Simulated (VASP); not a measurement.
Input of a VASP 6.6.1 run:

File INCAR:

```
SYSTEM = HoO
PREC = Accurate ; ENCUT = 520
EDIFF = 1E-6 ; ISMEAR = 0
SIGMA = 0.05 ; LREAL = .FALSE.
LASPH = .TRUE. ; NELM = 100
ALGO = Normal ; ISIF = 2
LWAVE = .FALSE. ; LCHARG = .TRUE.
ISPIN = 2 ; MAGMOM = -2.53 0
LORBIT = 11 ; LMAXMIX = 6
LDAU = .TRUE. ; LDAUTYPE = 2
LDAUL = 3 -1 ; LDAUU = 2 0
LDAUJ = 0 0 ; LDAUPRINT = 1
METAGGA = R2SCAN ; LMIXTAU = .TRUE.
LELF = .TRUE. ; LVHAR = .TRUE.
```

KPOINTS

```
regular mesh
0
G
  7 7 6
  0 0 0
```

POSCAR

```
HoO
1.0
    3.0640300800      0.0000000000      0.0000000000
   -1.5320150400      2.6535278900      0.0000000000
    0.0000000000      0.0000000000      2.9903415500
Ho O
1 1
Direct
    0.0000000000      0.0000000000      0.0000000000
    0.6666666667      0.3333333333      0.5000000000
```

Potentials or basis: VASP PAW PBE potentials, release 64 (Ho, O).

Launch:

```console
$ cat potpaw_PBE.64/Ho/POTCAR potpaw_PBE.64/O/POTCAR > POTCAR
$ mpirun -np 1 vasp_std > vasp.out
```

(1) Estimate the pressure.

(2) Predict the band gap on the k mesh.

(3) Predict the site moments.

(4) What does it give for the net moment?

Answers

(1) 28.2 GPa.

(2) none (metal or under the smearing width).

(3) Ho -3.76; O +0.03 μB.

(4) -3.71 μB per cell.

Caveat: the magnetic or orbital state may not be the lowest; the pressure on the cell as given is tens of GPa; the PAW data sets were made with another functional, which shifts forces and pressure a little; spin-orbit coupling is left out, which moves the levels of the heavy elements.

Time and hardware: the r2SCAN+U single point behind this (2 atoms in its input) took 2.4 min of wall time on one MPI rank of Intel Xeon 6975P-C (Granite Rapids). The host was shared with other jobs.
